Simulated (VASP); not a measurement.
```
As
1.0
    5.16241    -1.79406     0.50936
    5.16241     1.79406     0.50936
    4.24597     0.00000     3.47855
As
2
Direct
  0.21158   0.21158   0.21158
  0.78842   0.78842   0.78842
```

Level of theory: r2SCAN meta-GGA, VASP's PBE PAW potentials (set 64) (plane waves; VASP). Numerical set-up: 480 eV cut-off, 8×8×8 Γ-centred mesh, Gaussian smearing of 0.050 eV, potentials As.

Each row applies one change to this cell, which was relaxed at other settings and keeps the small stress of the first row; at a fixed cut-off the stress holds a Pulay part, so it need not integrate to ΔE exactly. Stress is in GPa, positive when the cell is compressed; gaps are those on the k-mesh, and 0.00 means metallic.

```csv
change,ΔE (meV/atom),σxx,σyy,σzz,"largest shear component, with its sign (GPa)",largest force (eV/Å),gap (eV)
none,0.0,0.00,0.07,0.06,-0.02,0.004,0.60
isotropic strain of +3.0 %,35.3,-3.40,-4.36,-4.27,0.30,0.804,0.74
biaxial strain of -0.5 % in the xy plane,0.6,0.51,0.81,0.39,-0.04,0.116,0.55
atom 1 (As) moved by 0.050 Å along x,[?],[?],[?],[?],[?],[?],[?]
atom 1 (As) moved by -0.075 Å along z,12.4,-0.11,1.22,1.24,2.24,0.682,0.45
atom 1 (As) moved by -0.150 Å along z,[?],[?],[?],[?],[?],[?],[?]
```

**Question.** What belongs in the gaps?

**Answer.** 
- atom 1 (As) moved by 0.050 Å along x, ΔE (meV/atom): 8.1
- atom 1 (As) moved by 0.050 Å along x, σxx: -2.57
- atom 1 (As) moved by 0.050 Å along x, σyy: -0.57
- atom 1 (As) moved by 0.050 Å along x, σzz: -0.68
- atom 1 (As) moved by 0.050 Å along x, largest shear component, with its sign (GPa): -0.12
- atom 1 (As) moved by 0.050 Å along x, largest force (eV/Å): 0.645
- atom 1 (As) moved by 0.050 Å along x, gap (eV): 0.64
- atom 1 (As) moved by -0.150 Å along z, ΔE (meV/atom): 49.8
- atom 1 (As) moved by -0.150 Å along z, σxx: 0.18
- atom 1 (As) moved by -0.150 Å along z, σyy: 2.71
- atom 1 (As) moved by -0.150 Å along z, σzz: 2.49
- atom 1 (As) moved by -0.150 Å along z, largest shear component, with its sign (GPa): 4.41
- atom 1 (As) moved by -0.150 Å along z, largest force (eV/Å): 1.398
- atom 1 (As) moved by -0.150 Å along z, gap (eV): 0.27

Failed runs are left out, and for metals the shear rows, which the mesh's noise covers.

The cell is a hypothetical, expanded form of the A7 structure of As: its buckled layers lie much farther apart than in real grey arsenic, almost as isolated sheets. Grey arsenic itself is a semimetal, so the gaps and stresses here belong to this expanded cell only.
